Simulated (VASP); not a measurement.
VASP runs on AgPPt5 (space group P4/mmm) share one base input (PBEsol GGA, plane waves, VASP's PBE PAW potentials (set 64)) and change the settings named in each case.

POSCAR:
```
AgPPt5
1
    3.9630100000     0.0000000000     0.0000000000
    0.0000000000     3.9630100000     0.0000000000
    0.0000000000     0.0000000000     7.1180100000
Ag P Pt
1 1 5
Direct
  0.5000000000   0.5000000000   0.0000000000
  0.0000000000   0.0000000000   0.5000000000
  0.0000000000   0.0000000000   0.0000000000
  0.5000000000   0.0000000000   0.7029900000
  0.5000000000   0.0000000000   0.2970100000
  0.0000000000   0.5000000000   0.7029900000
  0.0000000000   0.5000000000   0.2970100000
```

### INCAR
```
ALGO = Normal
EDIFF = 1E-6
ENCUT = 300
GGA = PS
ISIF = 2
ISMEAR = 0
LASPH = .TRUE.
LCHARG = .FALSE.
LMAXMIX = 6
LREAL = .FALSE.
LWAVE = .FALSE.
NELM = 100
PREC = Accurate
SIGMA = 0.2
SYSTEM = AgPPt5
```

**KPOINTS**
```
Automatic mesh
0
Gamma
6 6 3
0 0 0
```

POTCAR, in this order: Ag P Pt (PBE.64 set). Program: vasp_std.

```csv
change,E(σ→0) (eV/atom),pressure (GPa),largest force (eV/Å),−TS (eV)
base run,-6.4544,-10.50,0.007,-0.1057
"GGA removed, POTCAR Ag P Pt (LDA.64 set)",-6.9290,…,…,…
"GGA_COMPAT = .FALSE., LNONCOLLINEAR = .TRUE., LSORBIT = .TRUE., MAGMOM = 0.0 0.0 0.0 0.0 0.0 0.0 0.0 0.0 0.0 0.0 0.0 0.0 0.0 0.0 0.0 0.0 0.0 0.0 0.0 0.0 0.0, program vasp_ncl",-6.7133,…,…,…
KPOINTS 1×1×1 Γ-centred mesh,-5.1175,10.57,0.245,-0.5031
```

**Question.** Complete the blanks.

**Answer.** 
- GGA removed, POTCAR Ag P Pt (LDA.64 set), pressure (GPa): -14.29
- GGA removed, POTCAR Ag P Pt (LDA.64 set), largest force (eV/Å): 0.035
- GGA removed, POTCAR Ag P Pt (LDA.64 set), −TS (eV): -0.1054
- GGA_COMPAT = .FALSE., LNONCOLLINEAR = .TRUE., LSORBIT = .TRUE., MAGMOM = 0.0 0.0 0.0 0.0 0.0 0.0 0.0 0.0 0.0 0.0 0.0 0.0 0.0 0.0 0.0 0.0 0.0 0.0 0.0 0.0 0.0, program vasp_ncl, pressure (GPa): -10.33
- GGA_COMPAT = .FALSE., LNONCOLLINEAR = .TRUE., LSORBIT = .TRUE., MAGMOM = 0.0 0.0 0.0 0.0 0.0 0.0 0.0 0.0 0.0 0.0 0.0 0.0 0.0 0.0 0.0 0.0 0.0 0.0 0.0 0.0 0.0, program vasp_ncl, largest force (eV/Å): 0.042
- GGA_COMPAT = .FALSE., LNONCOLLINEAR = .TRUE., LSORBIT = .TRUE., MAGMOM = 0.0 0.0 0.0 0.0 0.0 0.0 0.0 0.0 0.0 0.0 0.0 0.0 0.0 0.0 0.0 0.0 0.0 0.0 0.0 0.0 0.0, program vasp_ncl, −TS (eV): -0.1049

Energies of different potentials or functionals have different zeros.  Unless said otherwise, spin-orbit coupling is left out, though it shifts the bands of the heavy elements here. At 300 eV the pressure can carry a Pulay error.

Left out are runs that ran out of time, are held back, or changed the cell or the kind of run, fixed moments of cells without a moment, rows past the twelfth, gaps on odd meshes, pressures of charged cells and columns that move by less than the noise.

The structure comes from a computed database's AgPPt5 entry (P4/mmm); how it stands against other phases isn't given here. The cell was not relaxed at this level.
